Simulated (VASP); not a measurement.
All values below come from PBE GGA with D4 dispersion, VASP's PBE PAW potentials (set 64) (plane waves; VASP 6.6.1).

A VASP calculation is set up with these files.

**INCAR**
```
ISMEAR = 0   ! Gaussian
LMAXMIX = 4
LREAL = F   ! projection in real space or not
GGA = PE   ! PBE
SIGMA = 0.05
LCHARG = F
LWAVE = F
LASPH = T   ! aspherical one-centre terms
PREC = Accurate
ENCUT = 520   ! plane-wave cut-off (eV)
EDIFF = 1E-7
ALGO = Normal
IVDW = 13   ! D4
LORBIT = 11   ! lm-projected
SYSTEM = Sc
ICHARG = 11
NELM = 100   ! most electronic steps
```

File KPOINTS:
```
k-points along high-symmetry lines
10
Line-mode
Reciprocal
  0.000000   0.000000   0.000000 ! GAMMA
  0.000000   0.500000   0.000000 ! M

  0.000000   0.500000   0.000000 ! M
 -0.333333   0.666667   0.000000 ! K

 -0.333333   0.666667   0.000000 ! K
  0.000000   0.000000   0.000000 ! GAMMA

  0.000000   0.000000   0.000000 ! GAMMA
  0.000000   0.000000   0.500000 ! A

  0.000000   0.000000   0.500000 ! A
  0.000000   0.500000   0.500000 ! L

  0.000000   0.500000   0.500000 ! L
 -0.333333   0.666667   0.500000 ! H

 -0.333333   0.666667   0.500000 ! H
  0.000000   0.000000   0.500000 ! A

  0.000000   0.500000   0.500000 ! L
  0.000000   0.500000   0.000000 ! M

 -0.333333   0.666667   0.500000 ! H
 -0.333333   0.666667   0.000000 ! K
```

### POSCAR
```
Sc
3.2874830
  0.5000000768  -0.8660255111   0.0000000000
  0.5000000768   0.8660255111   0.0000000000
  0.0000000000   0.0000000000   1.5530694075
Sc
2
Cart
  0.5000000768   0.2886757477   0.3882673519
  0.5000000768  -0.2886757477   1.1648020556
```

POTCAR, in this order: Sc_sv (PBE.64 set). Program: vasp_std. Read from the step before: CHGCAR.

What VASP printed:

File OSZICAR:
```
       N       E                     dE             d eps       ncg     rms          rms(c)
DAV:   1     0.388777366833E+03    0.38878E+03   -0.11384E+04  2708   0.159E+03
DAV:   2     0.827990303355E+01   -0.38050E+03   -0.37625E+03  3497   0.662E+02
DAV:   3    -0.123190921230E+02   -0.20599E+02   -0.19697E+02  4468   0.180E+02
DAV:   4    -0.126788464729E+02   -0.35975E+00   -0.35813E+00  4056   0.226E+01
DAV:   5    -0.126879874472E+02   -0.91410E-02   -0.91212E-02  4481   0.298E+00
DAV:   6    -0.126881215603E+02   -0.13411E-03   -0.13411E-03  4148   0.369E-01
DAV:   7    -0.126881244974E+02   -0.29371E-05   -0.29374E-05  4519   0.591E-02
DAV:   8    -0.126881245811E+02   -0.83742E-07   -0.83630E-07  4161   0.946E-03
   1 F= -.13237228E+02 E0= -.13234409E+02  d E =-.563892E-02
```

**OUTCAR**
```
 val. band max:        3.9186639876   @ k =  -0.2963   0.5926   0.5000

 cond. band min:       3.9355900131   @ k =   0.0000   0.5000   0.4444



 k-point     1 :       0.0000    0.0000    0.0000
  band No.  band energies     occupation
      1     -45.4749      2.00000
      2     -45.3930      2.00000
      3     -24.3318      2.00000
      4     -23.9543      2.00000
      5     -23.9543      2.00000
      6     -23.8799      2.00000
      7     -23.8799      2.00000
      8     -23.8462      2.00000
      9      -1.3222      2.00000
     10       2.1918      2.00000
     11       4.5681      0.00000
     12       5.4884      0.00000
     13       5.4884      0.00000
     14       5.7797      0.00000
     15       5.9626      0.00000

 k-point     2 :       0.0000    0.0556    0.0000
  band No.  band energies     occupation
      1     -45.4733      2.00000
      2     -45.3925      2.00000
      3     -24.3273      2.00000
      4     -23.9628      2.00000
      5     -23.9573      2.00000
      6     -23.8889      2.00000
      7     -23.8809      2.00000
      8     -23.8483      2.00000
      9      -1.2530      2.00000
     10       2.2493      2.00000
     11       4.4996      0.00000
     12       5.3458      0.00000
     13       5.5391      0.00000
     14       5.8803      0.00000
     15       5.9245      0.00000

 k-point     3 :       0.0000    0.1111    0.0000
  band No.  band energies     occupation
      1     -45.4685      2.00000
      2     -45.3910      2.00000
      3     -24.3142      2.00000
      4     -23.9874      2.00000
      5     -23.9658      2.00000
      6     -23.9146      2.00000
      7     -23.8840      2.00000
      8     -23.8547      2.00000
      9      -1.0484      2.00000
     10       2.4138      2.00000
     11       4.3198      0.00000
     12       5.0756      0.00000
     13       5.6892      0.00000
     14       5.7894      0.00000
     15       6.0393      0.00000

...
```

The density is held fixed in this step, so its total energy and stress have no physical meaning.

The band edges printed above don't show a gap: Sc is a metal, and they are only the sampled levels next to the Fermi level on this coarse path.

The crystal is elemental Sc in the hcp structure, run without spin polarization. It was relaxed first.
